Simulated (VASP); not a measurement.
Here is the system:

```
CELL_PARAMETERS angstrom
      6.45002     0.00000     0.00000
      0.00000     6.45002     0.00000
      0.00000     0.00000     6.45002
ATOMIC_POSITIONS crystal
  Mg 0.00000 0.00000 0.00000
  Mg 0.50000 0.50000 0.00000
  Mg 0.50000 0.00000 0.50000
  Te 0.25194 0.24806 0.24806
  Te 0.74806 0.75194 0.24806
  Te 0.74806 0.24806 0.75194
  Te 0.25194 0.75194 0.75194
  Cd 0.00000 0.50000 0.50000
```

Method: PBEsol GGA, VASP's PBE PAW potentials (set 64) (plane waves; VASP). Settings: 400 eV cut-off, 4×4×4 Γ-centred mesh, tetrahedra with Blöchl corrections, potentials Mg Te Cd.

Unless said otherwise, spin-orbit coupling is left out, though it shifts the bands of the heavy elements here.

### Question
Tabulate the total density of states (states/eV per cell) against energy (eV; zero at the valence-band maximum or, without a gap, the Fermi level).

### Answer

(E (eV), DOS (states/eV)): (-9.94, 15.3); (-9.34, 0.00); (-8.64, 0.00); (-8.04, 0.00); (-7.44, 0.00); (-6.74, 0.00); (-6.14, 0.00); (-5.55, 0.00); (-4.85, 0.00); (-4.25, 0.00); (-3.65, 3.70); (-2.95, 13.4); (-2.35, 2.37); (-1.75, 7.90); (-1.05, 16.3); (-0.45, 12.0); (0.14, 0.00); (0.84, 0.00); (1.44, 0.00); (2.04, 0.02); (2.74, 0.76); (3.34, 4.73); (3.94, 8.16)
The run held only 26 bands for 42 electrons, so higher conduction bands are missing: the table stops at 3.94 eV, and its last values may already be too low.
These are values at single energies, not averages over intervals, so narrow peaks between them are missed: the filled Cd 4d states, which lie between the Te 5s and Te 5p bands, don't show, and the zeros there don't mean an empty range.
Within 2 eV below the valence-band maximum the largest weight inside VASP's projection spheres is Te p.

The structure was generated: CdMg3Te4 was put into an ordered model structure (P-43m), which need not be its known phase. It was relaxed first.
